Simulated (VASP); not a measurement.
Calculation: PBEsol GGA with spin-orbit coupling, VASP's PBE PAW potentials (set 64) (plane waves; VASP 6.6.1).

Input for VASP

### KPOINTS_OPT
```
k-points along high-symmetry lines
5
Line-mode
Reciprocal
  0.000000   0.000000   0.000000 ! GAMMA
  0.500000   0.000000   0.000000 ! M

  0.500000   0.000000   0.000000 ! M
  0.333333   0.333333   0.000000 ! K

  0.333333   0.333333   0.000000 ! K
  0.000000   0.000000   0.000000 ! GAMMA

  0.000000   0.000000   0.000000 ! GAMMA
  0.000000   0.000000   0.500000 ! A

  0.000000   0.000000   0.500000 ! A
  0.500000   0.000000   0.500000 ! L

  0.500000   0.000000   0.500000 ! L
  0.333333   0.333333   0.500000 ! H

  0.333333   0.333333   0.500000 ! H
  0.000000   0.000000   0.500000 ! A

  0.500000   0.000000   0.500000 ! L
  0.500000   0.000000   0.000000 ! M

  0.333333   0.333333   0.500000 ! H
  0.333333   0.333333   0.000000 ! K
```

**KPOINTS**
```
Automatic mesh
0
Gamma
10 10 3
0 0 0
```

INCAR:
```
SYSTEM = VS2
PREC = Accurate
ENCUT = 400
EDIFF = 1E-6
NELM = 100
ALGO = Normal
LREAL = .FALSE.
LASPH = .TRUE.
ISMEAR = 0
SIGMA = 0.05
GGA = PS
LMAXMIX = 4
LORBIT = 11
LWAVE = .FALSE.
LCHARG = .FALSE.
LSORBIT = .TRUE.
GGA_COMPAT = .FALSE.
```

### POSCAR
```
VS2
3.1186450
  0.9999998982   0.0000000000   0.0000000000
 -0.4999999491   0.8660252848   0.0000000000
  0.0000000000   0.0000000000   3.7633443482
V S
2 4
Cart
  0.5000004491   0.2886748063   2.8225082612
 -0.0000005000   0.5773504786   0.9408360871
 -0.0000005000   0.5773504786   3.2959950414
  0.5000004491   0.2886748063   0.4673493068
  0.5000004491   0.2886748063   1.4143228673
 -0.0000005000   0.5773504786   2.3490214809
```

POTCAR, in this order: V_sv S (PBE.64 set). Program: vasp_ncl. The INCAR's line for the spin-polarised start is left out here.

The run wrote:

### OSZICAR
```
       N       E                     dE             d eps       ncg     rms          rms(c)
DAV:   1     0.528399379694E+03    0.52840E+03   -0.23773E+04  5168   0.131E+03
DAV:   2     0.752815147403E+01   -0.52087E+03   -0.50119E+03  4988   0.417E+02
DAV:   3    -0.471196105957E+02   -0.54648E+02   -0.52504E+02  5752   0.123E+02
DAV:   4    -0.491561038918E+02   -0.20365E+01   -0.20228E+01  5292   0.238E+01
DAV:   5    -0.492062765315E+02   -0.50173E-01   -0.50099E-01  5648   0.394E+00    0.376E+01
DAV:   6    -0.521650827738E+02   -0.29588E+01   -0.10686E+02  5584   0.691E+01    0.332E+01
DAV:   7    -0.461349595581E+02    0.60301E+01   -0.13051E+02  5860   0.859E+01    0.201E+01
DAV:   8    -0.434565589830E+02    0.26784E+01   -0.11720E+01  5164   0.203E+01    0.103E+01
DAV:   9    -0.425459654253E+02    0.91059E+00   -0.32996E+00  5954   0.108E+01    0.284E+00
DAV:  10    -0.425107284926E+02    0.35237E-01   -0.14427E-01  5774   0.221E+00    0.168E+00
DAV:  11    -0.424986669139E+02    0.12062E-01   -0.27794E-02  5666   0.105E+00    0.935E-01
DAV:  12    -0.424959063553E+02    0.27606E-02   -0.41146E-02  5768   0.140E+00    0.467E-01
DAV:  13    -0.424965339159E+02   -0.62756E-03   -0.25218E-03  5358   0.364E-01    0.413E-01
DAV:  14    -0.424962254330E+02    0.30848E-03   -0.17163E-04  5592   0.137E-01    0.431E-01
DAV:  15    -0.424963617179E+02   -0.13628E-03   -0.32689E-05  5840   0.545E-02    0.418E-01
DAV:  16    -0.424952587150E+02    0.11030E-02   -0.10972E-03  5806   0.298E-01    0.485E-01
DAV:  17    -0.424924417791E+02    0.28169E-02   -0.55578E-03  6160   0.609E-01    0.472E-01
DAV:  18    -0.424890760448E+02    0.33657E-02   -0.35207E-02  6122   0.103E+00    0.252E-01
DAV:  19    -0.424898745259E+02   -0.79848E-03   -0.17556E-03  5064   0.338E-01    0.151E-01
DAV:  20    -0.424899321343E+02   -0.57608E-04   -0.32999E-03  6318   0.218E-01    0.117E-01
DAV:  21    -0.424899943118E+02   -0.62177E-04   -0.11102E-02  5660   0.352E-01    0.935E-02
DAV:  22    -0.424898990592E+02    0.95253E-04   -0.57363E-03  5682   0.293E-01    0.575E-02
DAV:  23    -0.424898953598E+02    0.36994E-05   -0.12828E-04  5562   0.836E-02    0.261E-02
DAV:  24    -0.424898944415E+02    0.91837E-06   -0.13854E-05  5862   0.263E-02    0.127E-02
DAV:  25    -0.424898956862E+02   -0.12447E-05   -0.51301E-06  5346   0.172E-02    0.942E-03
DAV:  26    -0.424898944881E+02    0.11981E-05   -0.15812E-06  3886   0.143E-02    0.585E-03
DAV:  27    -0.424898932598E+02    0.12283E-05   -0.44935E-06  5074   0.205E-02    0.195E-03
DAV:  28    -0.424898932495E+02    0.10268E-07   -0.42300E-06  3254   0.809E-03
   1 F= -.42489893E+02 E0= -.42485551E+02  d E =-.868502E-02  mag=     0.0000    -0.0000    -0.0000
       N       E                     dE             ncg
       N       E                     dE             ncg
```

### OUTCAR
```
------------------------ aborting loop because EDIFF is reached ----------------------------------------
  FORCE on cell =-STRESS in cart. coord.  units (eV):
  Direction    XX          YY          ZZ          XY          YZ          ZX
  --------------------------------------------------------------------------------------
  Total       -0.4808278     -0.4808278     -0.4361420      0.0000014     -0.0000000      0.0000000
  in kB       -7.7928778     -7.7928773     -7.0686451      0.0000234     -0.0000000      0.0000000
  external PRESSURE =      -7.5514667 kB  Pullay stress =       0.0000000 kB
  volume of cell :       98.86
      direct lattice vectors                 reciprocal lattice vectors
     3.118644682  0.000000000  0.000000000     0.320652111  0.185128589  0.000000000
    -1.559322341  2.700825424  0.000000000     0.000000000  0.370257178  0.000000000
     0.000000000  0.000000000 11.736535035     0.000000000  0.000000000  0.085204023
  FREE ENERGIE OF THE ION-ELECTRON SYSTEM (eV)
  ---------------------------------------------------
  free  energy   TOTEN  =       -42.4898932495 eV

  energy  without entropy=      -42.4812082341  energy(sigma->0) =      -42.48555074

 total charge

# of ion       s       p       d       tot
------------------------------------------
    1        2.259   6.271   3.123  11.653
    2        2.259   6.271   3.123  11.653
    3        1.361   2.316   0.000   3.677
    4        1.361   2.316   0.000   3.677
    5        1.361   2.316   0.000   3.677
    6        1.361   2.316   0.000   3.677
--------------------------------------------------
tot          9.962  21.806   6.247  38.015

 magnetization (x)

# of ion       s       p       d       tot
------------------------------------------
    1        0.000   0.000  -0.000  -0.000
    2        0.000   0.000  -0.000  -0.000
    3        0.000  -0.000   0.000  -0.000
    4        0.000  -0.000   0.000  -0.000
    5       -0.000   0.000   0.000   0.000
    6       -0.000   0.000   0.000   0.000
--------------------------------------------------
tot          0.000  -0.000  -0.000  -0.000

 magnetization (y)

# of ion       s       p       d       tot
------------------------------------------
    1       -0.000   0.000   0.000  -0.000
    2       -0.000   0.000   0.000  -0.000
    3       -0.000   0.000   0.000  -0.000
    4       -0.000   0.000   0.000  -0.000
    5        0.000   0.000   0.000   0.000
    6        0.000   0.000   0.000   0.000
--------------------------------------------------
tot         -0.000   0.000   0.000  -0.000

 magnetization (z)

# of ion       s       p       d       tot
------------------------------------------
    1       -0.000  -0.000  -0.000  -0.000
    2       -0.000  -0.000  -0.000  -0.000
    3       -0.000  -0.000   0.000  -0.000
    4       -0.000  -0.000   0.000  -0.000
    5       -0.000  -0.000   0.000  -0.000
    6       -0.000  -0.000   0.000  -0.000
--------------------------------------------------
tot         -0.000  -0.000  -0.000  -0.001

 Ion:    1  E_soc:     -0.0171165

 Ion:    2  E_soc:     -0.0171165

 Ion:    3  E_soc:     -0.0021967

 Ion:    4  E_soc:     -0.0021967

 Ion:    5  E_soc:     -0.0021967

 Ion:    6  E_soc:     -0.0021967
```
(Selected blocks of OUTCAR.)

**OUTCAR**
```
 val. band max:        6.3731919356   @ k =  -0.2000   0.3000   0.0000

 cond. band min:       6.3807711602   @ k =   0.1000   0.1000   0.0000


 Fermi energy:         6.3805290706

 k-point     1 :       0.0000    0.0000    0.0000
  band No.  band energies     occupation
      1     -57.5166      1.00000
      2     -57.5164      1.00000
      3     -57.5163      1.00000
      4     -57.5161      1.00000
      5     -31.9913      1.00000
      6     -31.9912      1.00000
      7     -31.9911      1.00000
      8     -31.9910      1.00000
      9     -31.1817      1.00000
     10     -31.1817      1.00000
     11     -31.1814      1.00000
     12     -31.1814      1.00000
     13     -31.1635      1.00000
     14     -31.1632      1.00000
     15     -31.1632      1.00000
     16     -31.1629      1.00000
     17      -8.0867      1.00000
     18      -8.0867      1.00000
     19      -7.7335      1.00000
     20      -7.7335      1.00000
     21      -6.8509      1.00000
     22      -6.8509      1.00000
     23      -6.2512      1.00000
     24      -6.2512      1.00000
     25       0.2164      1.00000
     26       0.2165      1.00000
     27       1.7621      1.00000
     28       1.7622      1.00000
     29       3.6549      1.00000
     30       3.6549      1.00000
     31       4.5298      1.00000
     32       4.5299      1.00000
     33       4.5337      1.00000
     34       4.5338      1.00000
     35       4.5515      1.00000
     36       4.5516      1.00000
     37       4.5556      1.00000
     38       4.5558      1.00000
     39       5.4915      1.00000
     40       5.4916      1.00000
     41       5.5373      1.00000
     42       5.5374      1.00000
     43       5.5551      1.00000
     44       5.5553      1.00000
     45       5.6003      1.00000
     46       5.6004      1.00000
     47       6.4964      0.00052
     48       6.4964      0.00052
     49       6.6171      0.00000
     50       6.6173      0.00000
     51       7.5281      0.00000
...
```

The run has a spin-polarised start and ends without moments, as a metal: the "val. band max" and "cond. band min" above are only the mesh's levels next to the Fermi energy, not the edges of a gap. Without a dispersion term in the relaxation, distances and binding between the weakly bound layers, chains or molecules are unreliable, and so is what depends on them.

The structure comes from a computed database's VS2 entry (P6_3/mmc); how it stands against other phases isn't given here. It was relaxed first, which changed the volume by -11 %.
